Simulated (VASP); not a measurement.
The system is Be4TeSe3.

```xyz
8
Lattice="3.7085 0.0000 0.0000 0.0000 3.7085 0.0000 0.0000 0.0000 9.7156" Properties=species:S:1:pos:R:3 pbc="T T T"
Be    0.0000    1.8542    1.5710
Be    0.0000    1.8542    8.1446
Be    1.8542    0.0000    1.5710
Be    1.8542    0.0000    8.1446
Te    0.0000    0.0000    4.8578
Se    1.8542    1.8542    2.9772
Se    1.8542    1.8542    6.7384
Se    0.0000    0.0000    0.0000
```

The cell was built by a generator and needn't be a form met in nature.

| Item | Value |
| --- | --- |
| Program | VASP 6.6.1 |
| Task | relaxation of cell and atoms |
| Functional | PBE |
| Potentials or basis | VASP PAW PBE potentials, release 64 (Be, Te, Se) |
| Cutoff | 520 eV |
| k mesh | 4 × 4 × 2 |
| Occupations | gaussian, width 0.15 eV |
| Spin | no spin polarisation |

At the start: pressure 2.2 GPa; volume 16.70 Å³/atom.

Task: How do energy, volume and symmetry change on relaxing?

Result: Over 13 steps the energy falls by 184.9 meV/atom and the volume is 18.05 Å³/atom (+8.1 %); space group P4/mmm (No. 123, to 0.05 Å).

The path:
```
step  energy change (eV)  largest force (eV/Å)  pressure (GPa)  volume (Å³)
   1              0.0000                2.1636            2.20       133.62
   2             -0.5650                1.2203            1.16       138.07
   3             -0.9261                0.6856            0.69       146.68
   4             -0.9484                0.4298            0.63       144.83
   5             -1.1503                0.4563           -0.74       148.11
   6             -1.2921                0.4285           -2.39       153.67
   7             -1.3994                0.3818            0.33       145.26
   8             -1.4002                0.3871            0.09       145.90
   9             -1.4568                0.2334           -0.34       144.86
  10             -1.4610                0.3781           -0.46       144.45
  11             -1.4681                0.0245            1.00       141.92
  12             -1.4721                0.1480            0.52       142.88
  13             -1.4791                0.0754            0.13       144.41
```

Final structure:
```
Be Te Se
1.0
     3.53182    0.00000    0.00000
     0.00000    3.53182    0.00000
     0.00000    0.00000   11.57707
Be Te Se
4 1 3
Direct
  0.00000 0.50000 0.15592
  0.00000 0.50000 0.84408
  0.50000 0.00000 0.15592
  0.50000 0.00000 0.84408
  0.00000 0.00000 0.50000
  0.50000 0.50000 0.27108
  0.50000 0.50000 0.72892
  0.00000 0.00000 0.00000
```

Caveat: the k mesh is coarse (spacing up to 0.42 Å⁻¹), so the values aren't converged; the relaxation stopped at a loose force limit of 0.08 eV/Å, so its end isn't a converged minimum.

Time and hardware: the PBE cell relaxation behind this (8 atoms in its input) took 83 s of wall time on one MPI rank of Intel Xeon 6975P-C (Granite Rapids). Command: `mpirun -np 1 vasp_std > vasp.out`. The host was shared, so the time is rough.
